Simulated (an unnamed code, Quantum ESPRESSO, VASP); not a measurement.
## Code comparison for K₃Sb₂Au₃ (R-3m, 8 atoms in the cell)

Self-consistent single point, at a second geometry (lattice scaled by 0.98). First geometry:

```yaml
crystal:
  lattice:
    - [3.13119, 1.80779, 7.20303]
    - [-3.13119, 1.80779, 7.20303]
    - [0.00000, -3.61559, 7.20303]
  atoms:
    - { symbol: K, position: [0.50000, 0.50000, 0.50000] }
    - { symbol: K, position: [0.92013, 0.92013, 0.92013] }
    - { symbol: K, position: [0.07987, 0.07987, 0.07987] }
    - { symbol: Sb, position: [0.24185, 0.24185, 0.24185] }
    - { symbol: Sb, position: [0.75815, 0.75815, 0.75815] }
    - { symbol: Au, position: [0.50000, 0.00000, 0.50000] }
    - { symbol: Au, position: [0.50000, 0.50000, 0.00000] }
    - { symbol: Au, position: [0.00000, 0.50000, 0.50000] }
```

Shared settings, as the unnamed code writes them: kpoints.mp_grid.grid = 3 3 3; scf.occupations.method = fermi_dirac; scf.occupations.width = 0.0037 Ry. Potentials and cutoffs stand in the table.

```
code                                                            model  ΔF from the first geometry (meV/atom)  pressure (GPa)  largest force (eV/Å)  gap on the mesh (eV)   cutoff
----------------  ---------------------------------------------------  -------------------------------------  --------------  --------------------  --------------------  -------
Quantum ESPRESSO  LDA (PZ), GBRV 1.5 ultrasoft (LDA) pseudopotentials                                  -15.7           -0.62                 0.449                 0.944    40 Ry
unnamed                           LDA (PW92), PAW files made with PBE                                  -16.1           -0.12                 0.387                 0.929  30.9 Ry
VASP                     LDA (PZ), VASP's LDA PAW potentials (set 64)                                  -13.7           -0.20                 0.453                 0.940   300 eV
```

For Quantum ESPRESSO (by 0.5 GPa) the energy change implies a higher mean pressure, against the two pressures, than for the other programs: a sign of finite-basis (Pulay) stress.

Size of the force on each atom (eV/Å): Sizes of forces hide their directions.

| code | K1 | K2 | K3 | Sb4 | Sb5 | Au6 | Au7 | Au8 |
|---|---|---|---|---|---|---|---|---|
| Quantum ESPRESSO | 0.000 | 0.006 | 0.006 | 0.449 | 0.449 | 0.000 | 0.000 | 0.000 |
| unnamed code | 0.000 | 0.003 | 0.003 | 0.387 | 0.387 | 0.000 | 0.000 | 0.000 |
| VASP | 0.000 | 0.007 | 0.007 | 0.453 | 0.453 | 0.000 | 0.000 | 0.000 |

Gaps are read on the mesh.

On the unnamed code's run: spin-orbit coupling is off.

The spread over the programs that give each value: ΔF from the first geometry within 2.4 meV/atom; pressure within 0.50 GPa; largest force within 0.066 eV/Å; gap on the mesh within 0.015 eV.

The unnamed code's pressure is given at a fixed set of plane waves, as the other plane-wave codes print theirs. The same LDA comes in different parametrisations, which differ slightly.

VASP's run is marked for a possible Pulay error in its stress at this cutoff; no cutoff test was made.

The starting cell comes from a database of computed structures (which also holds hypothetical and non-ambient phases and stackings), without a prior relaxation at this level. For this run, on top of that: lattice scaled by 0.98.

Left out of this page: GPAW, CP2K and SIESTA (not drawn, or without a comparable value).

Keys are those of the unnamed code.
